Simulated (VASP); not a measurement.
Method: PBE GGA, VASP's PBE PAW potentials (set 64) (plane waves; VASP).

Input for VASP

File KPOINTS:
```
Automatic
0
gamma
1 1 1
0 0 0
```

**POSCAR**
```
NbC
1.0
  0.0000000000   2.2350000000   2.2350000000
  2.2350000000   0.0000000000   2.2350000000
  2.2350000000   2.2350000000   0.0000000000
Nb C
1 1
Cartesian
  0.0000000000   0.0000000000   0.0000000000
  2.2350000000   2.2350000000   2.2350000000
```

### INCAR
```
LREAL=F   ! projection in real space or not
ALGO=Normal   ! blocked Davidson
LCHARG=F
EDIFF=1E-6   ! SCF stop (eV)
LASPH=T   ! aspherical one-centre terms
LWAVE=F
GGA=PE
SYSTEM=NbC
ISIF=2   ! forces and stress, cell fixed
NELM=100   ! most electronic steps
PREC=Accurate
ENCUT=520
ISMEAR=0   ! Gaussian
LMAXMIX=4   ! l cut-off of mixed one-centre charges
SIGMA=0.05
```

POTCAR, in this order: Nb_sv C (PBE.64 set). Program: vasp_std.

The run wrote:

**OUTCAR**
```
 ion  position               nearest neighbor table
   1  0.000  0.000  0.000-   2 2.23   2 2.23   2 2.23   2 2.23   2 2.23   2 2.23
   2  0.500  0.500  0.500-   1 2.23   1 2.23   1 2.23   1 2.23   1 2.23   1 2.23
  LATTYP: Found a face centered cubic cell.
 ALAT       =     4.4700000000
 Subroutine PRICEL returns:
 Original cell was already a primitive cell.
 Subroutine GETGRP returns: Found 48 space group operations
The static configuration has the point symmetry O_h .
The dynamic configuration has the point symmetry O_h .
 Subroutine INISYM returns: Found 48 space group operations
 Subroutine IBZKPT returns following result:
 Found      1 irreducible k-points:

 Following reciprocal coordinates:
            Coordinates               Weight
  0.000000  0.000000  0.000000      1.000000
   k-points           NKPTS =      1   k-points in BZ     NKDIM =      1   number of bands    NBANDS=     12
   number of dos      NEDOS =    301   number of ions     NIONS =      2
   total plane-waves  NPLWV =  13824
   dimension x,y,z NGX =    24 NGY =   24 NGZ =   24
   dimension x,y,z NGXF=    48 NGYF=   48 NGZF=   48
   ions per type =               1   1
   PREC   = accura    normal or accurate (medium, high low for compatibility)
   ISTART =      0    job   : 0-new  1-cont  2-samecut
...
```

### OSZICAR
```
...
DAV:  12    -0.386414626964E+01    0.66556E+00   -0.47194E-02    24   0.127E+00    0.164E+01
DAV:  13    -0.358023012207E+01    0.28392E+00   -0.63532E-03    28   0.735E-01    0.162E+01
DAV:  14    -0.322454532167E+01    0.35568E+00   -0.10750E-02    28   0.836E-01    0.160E+01
DAV:  15    -0.261658533376E+01    0.60796E+00   -0.20534E+00    28   0.120E+01    0.118E+01
DAV:  16    -0.117125658631E+01    0.14453E+01   -0.27009E-01    24   0.408E+00    0.109E+01
DAV:  17    -0.100116924886E+01    0.17009E+00   -0.17475E-01    36   0.486E+00    0.126E+01
DAV:  18    -0.374868299197E+01   -0.27475E+01   -0.16302E+00    28   0.869E+00    0.126E+01
DAV:  19    -0.229658999907E+01    0.14521E+01   -0.29696E-01    36   0.553E+00    0.118E+01
DAV:  20    -0.146337127577E+01    0.83322E+00   -0.11200E-01    28   0.324E+00    0.114E+01
DAV:  21    -0.420720492737E+01   -0.27438E+01   -0.13712E+00    24   0.922E+00    0.164E+01
DAV:  22    -0.360176259802E+01    0.60544E+00   -0.44215E+00    28   0.168E+01    0.125E+01
DAV:  23    -0.169465415929E+01    0.19071E+01   -0.17962E+00    36   0.125E+01    0.149E+01
DAV:  24    -0.411969372284E+01   -0.24250E+01   -0.24195E+00    28   0.124E+01    0.129E+01
DAV:  25    -0.119178178895E+01    0.29279E+01   -0.17844E+00    24   0.121E+01    0.145E+01
DAV:  26    -0.380832304707E+01   -0.26165E+01   -0.15852E+00    28   0.108E+01    0.126E+01
DAV:  27    -0.169556609467E+01    0.21128E+01   -0.17819E+00    24   0.124E+01    0.148E+01
DAV:  28    -0.358028804698E+01   -0.18847E+01   -0.17359E+00    28   0.111E+01    0.125E+01
DAV:  29    -0.120995256211E+01    0.23703E+01   -0.12375E+00    24   0.103E+01    0.145E+01
DAV:  30    -0.367826503811E+01   -0.24683E+01   -0.14572E+00    28   0.101E+01    0.126E+01
DAV:  31    -0.934943075845E+00    0.27433E+01   -0.92000E-01    24   0.892E+00    0.869E+00
DAV:  32    -0.169746444991E+01   -0.76252E+00   -0.15096E-01    28   0.255E+00    0.150E+01
DAV:  33    -0.367559123645E+01   -0.19781E+01   -0.20833E+00    28   0.106E+01    0.126E+01
DAV:  34    -0.100608661723E+01    0.26695E+01   -0.87257E-01    24   0.804E+00    0.106E+01
DAV:  35    -0.219093034689E+01   -0.11848E+01   -0.23501E-01    24   0.347E+00    0.153E+01
DAV:  36    -0.259213849923E+01   -0.40121E+00   -0.14299E+00    28   0.864E+00    0.119E+01
DAV:  37    -0.160501888056E+01    0.98712E+00   -0.77073E-01    24   0.759E+00    0.148E+01
DAV:  38    -0.316057269822E+01   -0.15556E+01   -0.13730E+00    28   0.941E+00    0.123E+01
DAV:  39    -0.121142897411E+01    0.19491E+01   -0.90846E-01    24   0.863E+00    0.145E+01
DAV:  40    -0.307344745246E+01   -0.18620E+01   -0.10272E+00    28   0.819E+00    0.122E+01
DAV:  41    -0.887110588605E+00    0.21863E+01   -0.65758E-01    24   0.727E+00    0.445E+00
DAV:  42    -0.181774745442E+01   -0.93064E+00   -0.17339E-01    28   0.404E+00    0.115E+01
DAV:  43    -0.135807485298E+01    0.45967E+00   -0.28674E-01    24   0.468E+00    0.147E+01
DAV:  44    -0.252488985844E+01   -0.11668E+01   -0.79580E-01    28   0.668E+00    0.119E+01
DAV:  45    -0.915741668766E+00    0.16091E+01   -0.41517E-01    24   0.552E+00    0.806E+00
DAV:  46    -0.231628681279E+01   -0.14005E+01   -0.38831E-01    28   0.547E+00    0.117E+01
DAV:  47    -0.127985800724E+01    0.10364E+01   -0.47017E-01    24   0.590E+00    0.147E+01
DAV:  48    -0.240256191350E+01   -0.11227E+01   -0.65629E-01    28   0.631E+00    0.118E+01
DAV:  49    -0.998051420421E+00    0.14045E+01   -0.40285E-01    24   0.550E+00    0.125E+01
DAV:  50    -0.252617680127E+01   -0.15281E+01   -0.56190E-01    28   0.616E+00    0.119E+01
DAV:  51    -0.124471550315E+01    0.12815E+01   -0.19201E-01    24   0.391E+00    0.111E+01
DAV:  52    -0.124959109987E+01   -0.48756E-02   -0.64321E-03    36   0.900E-01    0.111E+01
DAV:  53    -0.102442610040E+01    0.22516E+00   -0.71366E-03    24   0.675E-01    0.108E+01
DAV:  54    -0.907526394958E+00    0.11690E+00   -0.15530E-02    24   0.968E-01    0.739E+00
DAV:  55    -0.107467930894E+01   -0.16715E+00   -0.26620E-02    28   0.125E+00    0.109E+01
DAV:  56    -0.105433390570E+01    0.20345E-01   -0.34831E-02    24   0.141E+00    0.138E+01
DAV:  57    -0.101977957970E+01    0.34554E-01   -0.39798E-02    28   0.165E+00    0.107E+01
DAV:  58    -0.107750333137E+01   -0.57724E-01   -0.31679E-02    24   0.157E+00    0.141E+01
DAV:  59    -0.102236053835E+01    0.55143E-01   -0.42332E-02    28   0.168E+00    0.107E+01
DAV:  60    -0.106743911445E+01   -0.45079E-01   -0.30743E-02    24   0.153E+00    0.140E+01
DAV:  61    -0.117758790050E+01   -0.11015E+00   -0.73052E-02    28   0.204E+00    0.110E+01
DAV:  62    -0.876232802233E+00    0.30136E+00   -0.23151E-02    24   0.141E+00    0.183E+00
DAV:  63    -0.123341682015E+01   -0.35718E+00   -0.37522E-02    24   0.144E+00    0.111E+01
DAV:  64    -0.972931619805E+00    0.26049E+00   -0.91127E-03    24   0.965E-01    0.999E+00
DAV:  65    -0.106004965655E+01   -0.87118E-01   -0.80184E-04    24   0.271E-01    0.109E+01
DAV:  66    -0.117420664473E+01   -0.11416E+00   -0.20119E-03    24   0.353E-01    0.110E+01
DAV:  67    -0.120869211730E+01   -0.34485E-01   -0.25128E-04    36   0.125E-01    0.111E+01
DAV:  68    -0.122162456455E+01   -0.12932E-01   -0.25504E-05    24   0.374E-02    0.111E+01
DAV:  69    -0.108618327501E+01    0.13544E+00   -0.22530E-03    24   0.334E-01    0.110E+01
DAV:  70    -0.939294619788E+00    0.14689E+00   -0.31421E-03    24   0.396E-01    0.886E+00
DAV:  71    -0.891478635536E+00    0.47816E-01   -0.82099E-04    24   0.175E-01    0.519E+00
DAV:  72    -0.102924937945E+01   -0.13777E+00   -0.41538E-03    24   0.515E-01    0.108E+01
DAV:  73    -0.914732028854E+00    0.11452E+00   -0.15710E-02    24   0.945E-01    0.808E+00
DAV:  74    -0.164429847688E+01   -0.72957E+00   -0.16068E-01    28   0.279E+00    0.113E+01
DAV:  75    -0.103018376063E+01    0.61411E+00   -0.46664E-02    24   0.177E+00    0.108E+01
DAV:  76    -0.928422958559E+00    0.10176E+00   -0.19370E-02    24   0.954E-01    0.919E+00
DAV:  77    -0.202705638580E+01   -0.10986E+01   -0.32957E-01    28   0.387E+00    0.116E+01
DAV:  78    -0.108677484238E+01    0.94028E+00   -0.10275E-01    24   0.249E+00    0.110E+01
DAV:  79    -0.931873222093E+00    0.15490E+00   -0.27417E-02    28   0.119E+00    0.944E+00
DAV:  80    -0.206270023885E+01   -0.11308E+01   -0.34816E-01    28   0.398E+00    0.116E+01
DAV:  81    -0.969268885121E+00    0.10934E+01   -0.13936E-01    24   0.280E+00    0.988E+00
DAV:  82    -0.106602769379E+01   -0.96759E-01   -0.27898E-02    24   0.119E+00    0.140E+01
DAV:  83    -0.261187122785E+01   -0.15458E+01   -0.80100E-01    28   0.584E+00    0.120E+01
DAV:  84    -0.910674135187E+00    0.17012E+01   -0.33094E-01    24   0.421E+00    0.714E+00
DAV:  85    -0.882494945935E+00    0.28179E-01   -0.11466E-02    28   0.101E+00    0.377E+00
DAV:  86    -0.150654557171E+01   -0.62405E+00   -0.95483E-02    28   0.210E+00    0.112E+01
DAV:  87    -0.117200362416E+01    0.33454E+00   -0.13427E-01    24   0.267E+00    0.147E+01
DAV:  88    -0.205458751872E+01   -0.88258E+00   -0.49623E-01    28   0.454E+00    0.116E+01
DAV:  89    -0.875892837616E+00    0.11787E+01   -0.19226E-01    24   0.314E+00    0.189E+00
DAV:  90    -0.124804954515E+01   -0.37216E+00   -0.57092E-02    24   0.155E+00    0.111E+01
DAV:  91    -0.118065271174E+01    0.67397E-01   -0.74021E-02    24   0.202E+00    0.147E+01
DAV:  92    -0.241872455497E+01   -0.12381E+01   -0.73129E-01    28   0.557E+00    0.119E+01
DAV:  93    -0.873192265709E+00    0.15455E+01   -0.29886E-01    24   0.390E+00    0.159E-01
DAV:  94    -0.146617283616E+01   -0.59298E+00   -0.67678E-02    24   0.221E+00    0.112E+01
DAV:  95    -0.984605481734E+00    0.48157E+00   -0.82093E-02    24   0.218E+00    0.121E+01
DAV:  96    -0.126846384273E+01   -0.28386E+00   -0.79741E-02    28   0.214E+00    0.111E+01
DAV:  97    -0.980643592320E+00    0.28782E+00   -0.98734E-03    24   0.859E-01    0.101E+01
DAV:  98    -0.941166902934E+00    0.39477E-01   -0.76137E-04    28   0.219E-01    0.891E+00
DAV:  99    -0.937791676020E+00    0.33752E-02   -0.11107E-02    24   0.701E-01    0.981E+00
DAV: 100    -0.109617519010E+01   -0.15838E+00   -0.45727E-03    36   0.663E-01
   1 F= -.10961752E+01 E0= -.10657780E+01  d E =-.607943E-01
```

### OUTCAR
```
------------------------ aborting loop EDIFF was not reached (unconverged)  ----------------------------
  FORCE on cell =-STRESS in cart. coord.  units (eV):
  Direction    XX          YY          ZZ          XY          YZ          ZX
  --------------------------------------------------------------------------------------
  Total       13.0002025     13.0002025     13.0002025     -0.0000000      0.0000000      0.0000000
  in kB      932.8205839    932.8205839    932.8205839     -0.0000000      0.0000000      0.0000000
  external PRESSURE =     932.8205839 kB  Pullay stress =       0.0000000 kB
  volume of cell :       22.33
      direct lattice vectors                 reciprocal lattice vectors
     0.000000000  2.235000000  2.235000000    -0.223713647  0.223713647  0.223713647
     2.235000000  0.000000000  2.235000000     0.223713647 -0.223713647  0.223713647
     2.235000000  2.235000000  0.000000000     0.223713647  0.223713647 -0.223713647
  FREE ENERGIE OF THE ION-ELECTRON SYSTEM (eV)
  ---------------------------------------------------
  free  energy   TOTEN  =        -1.0961751901 eV

  energy  without entropy=       -1.0353808974  energy(sigma->0) =       -1.06577804
```
(Selected blocks of OUTCAR.)

stdout:
```
...
DAV:  81    -0.969268885121E+00    0.10934E+01   -0.13936E-01    24   0.280E+00    0.988E+00
DAV:  82    -0.106602769379E+01   -0.96759E-01   -0.27898E-02    24   0.119E+00    0.140E+01
DAV:  83    -0.261187122785E+01   -0.15458E+01   -0.80100E-01    28   0.584E+00    0.120E+01
DAV:  84    -0.910674135187E+00    0.17012E+01   -0.33094E-01    24   0.421E+00    0.714E+00
DAV:  85    -0.882494945935E+00    0.28179E-01   -0.11466E-02    28   0.101E+00    0.377E+00
DAV:  86    -0.150654557171E+01   -0.62405E+00   -0.95483E-02    28   0.210E+00    0.112E+01
DAV:  87    -0.117200362416E+01    0.33454E+00   -0.13427E-01    24   0.267E+00    0.147E+01
DAV:  88    -0.205458751872E+01   -0.88258E+00   -0.49623E-01    28   0.454E+00    0.116E+01
DAV:  89    -0.875892837616E+00    0.11787E+01   -0.19226E-01    24   0.314E+00    0.189E+00
DAV:  90    -0.124804954515E+01   -0.37216E+00   -0.57092E-02    24   0.155E+00    0.111E+01
DAV:  91    -0.118065271174E+01    0.67397E-01   -0.74021E-02    24   0.202E+00    0.147E+01
DAV:  92    -0.241872455497E+01   -0.12381E+01   -0.73129E-01    28   0.557E+00    0.119E+01
DAV:  93    -0.873192265709E+00    0.15455E+01   -0.29886E-01    24   0.390E+00    0.159E-01
DAV:  94    -0.146617283616E+01   -0.59298E+00   -0.67678E-02    24   0.221E+00    0.112E+01
DAV:  95    -0.984605481734E+00    0.48157E+00   -0.82093E-02    24   0.218E+00    0.121E+01
DAV:  96    -0.126846384273E+01   -0.28386E+00   -0.79741E-02    28   0.214E+00    0.111E+01
DAV:  97    -0.980643592320E+00    0.28782E+00   -0.98734E-03    24   0.859E-01    0.101E+01
DAV:  98    -0.941166902934E+00    0.39477E-01   -0.76137E-04    28   0.219E-01    0.891E+00
DAV:  99    -0.937791676020E+00    0.33752E-02   -0.11107E-02    24   0.701E-01    0.981E+00
DAV: 100    -0.109617519010E+01   -0.15838E+00   -0.45727E-03    36   0.663E-01

 -----------------------------------------------------------------------------
|                                                                             |
|           W    W    AA    RRRRR   N    N  II  N    N   GGGG   !!!           |
|           W    W   A  A   R    R  NN   N  II  NN   N  G    G  !!!           |
|           W    W  A    A  R    R  N N  N  II  N N  N  G       !!!           |
|           W WW W  AAAAAA  RRRRR   N  N N  II  N  N N  G  GGG   !            |
|           WW  WW  A    A  R   R   N   NN  II  N   NN  G    G                |
|           W    W  A    A  R    R  N    N  II  N    N   GGGG   !!!           |
|                                                                             |
|     The electronic self-consistency was not achieved in the given           |
|     number of steps (NELM). The forces and other quantities evaluated       |
|     might not be reliable so examine the results carefully. If you find     |
|     spurious results, we suggest increasing NELM, if you were close to      |
|     convergence or switching to a different ALGO or adjusting the           |
|     density mixing parameters otherwise.                                    |
|                                                                             |
 -----------------------------------------------------------------------------

   1 F= -.10961752E+01 E0= -.10657780E+01  d E =-.607943E-01
```

Convergence was not reached.

The compound is NbC in the rock salt structure. The cell was not relaxed at this level. The k-mesh is coarse (spacing up to 2.43 per Å, 2π included), so the numbers may not be converged in it. The electron count is odd and the run is not spin-polarised, which forces a metal.
